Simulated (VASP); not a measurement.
Method: SCAN meta-GGA, VASP's PBE PAW potentials (set 64) (plane waves; VASP).

Input for VASP

File POSCAR:
```
Ag
1
    0.0000000000     1.9867440000     2.0858840000
    2.0617260000     0.0000000000     2.0858840000
    2.0617260000     1.9867440000     0.0000000000
Ag
1
Direct
  0.0000000000   0.0000000000   0.0000000000
```

KPOINTS:
```
K-points
0
gamma
  14 14 14
```

INCAR:
```
SYSTEM = Ag
PREC = Accurate
ENCUT = 400
EDIFF = 1E-6
NELM = 100
ALGO = Normal
LREAL = .FALSE.
LASPH = .TRUE.
ISMEAR = 1
SIGMA = 0.1
LMAXMIX = 4
LWAVE = .FALSE.
LCHARG = .FALSE.
ISIF = 2
METAGGA = SCAN
LMIXTAU = .TRUE.
```

POTCAR, in this order: Ag (PBE.64 set). Program: vasp_std.

The run wrote:

### OUTCAR
```
 ion  position               nearest neighbor table
   1  0.000  0.000  0.000-
  LATTYP: Found a face centered orthorhombic cell.
 ALAT       =     3.9734880000
 B/A-ratio  =     1.0377411483
 C/A-ratio  =     1.0499007421
 Subroutine PRICEL returns:
 Original cell was already a primitive cell.
 Subroutine GETGRP returns: Found  8 space group operations
The static configuration has the point symmetry D_2h.
The dynamic configuration has the point symmetry D_2h.
 Subroutine INISYM returns: Found  8 space group operations
 Subroutine IBZKPT returns following result:
 Found    428 irreducible k-points:

 Following reciprocal coordinates:
            Coordinates               Weight
  0.000000  0.000000  0.000000      1.000000
  0.071429  0.000000 -0.000000      8.000000
  0.142857  0.000000 -0.000000      8.000000
  0.214286  0.000000 -0.000000      8.000000
  0.285714  0.000000 -0.000000      8.000000
  0.357143  0.000000 -0.000000      8.000000
  0.428571  0.000000 -0.000000      8.000000
  0.500000  0.000000 -0.000000      4.000000
...
```

OSZICAR:
```
       N       E                     dE             d eps       ncg     rms          rms(c)
DAV:   1     0.370606476080E+01    0.37061E+01   -0.50175E+03  8480   0.900E+02
DAV:   2    -0.349910246311E+02   -0.38697E+02   -0.36559E+02  7885   0.184E+02
DAV:   3    -0.352977520502E+02   -0.30673E+00   -0.30666E+00  8856   0.199E+01
DAV:   4    -0.352984000997E+02   -0.64805E-03   -0.64804E-03  8502   0.845E-01
DAV:   5    -0.352984049703E+02   -0.48706E-05   -0.48704E-05  8511   0.658E-02    0.682E+00
DAV:   6    -0.312319867093E+02    0.40664E+01   -0.11956E+01  7848   0.401E+01    0.559E+00
DAV:   7    -0.313755944110E+02   -0.14361E+00   -0.87304E-01  7752   0.966E+00    0.238E+00
DAV:   8    -0.313626989905E+02    0.12895E-01   -0.31955E-02  7741   0.186E+00    0.344E-01
DAV:   9    -0.313722713687E+02   -0.95724E-02   -0.23349E-02  8014   0.113E+00    0.171E-01
DAV:  10    -0.313735709618E+02   -0.12996E-02   -0.16426E-03  7847   0.468E-01    0.913E-02
DAV:  11    -0.313744067366E+02   -0.83577E-03   -0.74051E-03  7776   0.845E-01    0.945E-02
DAV:  12    -0.313746887143E+02   -0.28198E-03   -0.67194E-04  7954   0.275E-01    0.329E-02
DAV:  13    -0.313747927528E+02   -0.10404E-03   -0.99531E-05  7731   0.122E-01    0.148E-02
DAV:  14    -0.313748123661E+02   -0.19613E-04   -0.24964E-05  7927   0.402E-02    0.828E-03
DAV:  15    -0.313748120546E+02    0.31156E-06   -0.36659E-06  5977   0.229E-02
   1 F= -.31374812E+02 E0= -.31374763E+02  d E =-.147712E-03
```

**OUTCAR**
```
------------------------ aborting loop because EDIFF is reached ----------------------------------------
  FORCE on cell =-STRESS in cart. coord.  units (eV):
  Direction    XX          YY          ZZ          XY          YZ          ZX
  --------------------------------------------------------------------------------------
  Total       -0.0816122      0.0234040     -0.1325491     -0.0000000      0.0000000      0.0000000
  in kB       -7.6519616      2.1943550    -12.4278060     -0.0000000      0.0000000      0.0000000
  external PRESSURE =      -5.9618042 kB  Pullay stress =       0.0000000 kB
  volume of cell :       17.09
      direct lattice vectors                 reciprocal lattice vectors
     0.000000000  1.986744000  2.085884000    -0.242515252  0.251668056  0.239706523
     2.061726000  0.000000000  2.085884000     0.242515252 -0.251668056  0.239706523
     2.061726000  1.986744000  0.000000000     0.242515252  0.251668056 -0.239706523
 POSITION                                       TOTAL-FORCE (eV/Angst)
 -----------------------------------------------------------------------------------
      0.00000      0.00000      0.00000         0.000000      0.000000      0.000000
 -----------------------------------------------------------------------------------
    total drift:                               -0.000000     -0.000000     -0.000000
  FREE ENERGIE OF THE ION-ELECTRON SYSTEM (eV)
  ---------------------------------------------------
  free  energy   TOTEN  =       -31.3748120546 eV

  energy  without entropy=      -31.3746643425  energy(sigma->0) =      -31.37476282
```
(Selected blocks of OUTCAR.)

The crystal is fcc Ag with its cell strained to orthorhombic symmetry (Fmmm). The cell was not relaxed at this level. The run is one of a series of settings (GGA removed, LMIXTAU = .TRUE., METAGGA = SCAN against the base run), some of them coarse on purpose.
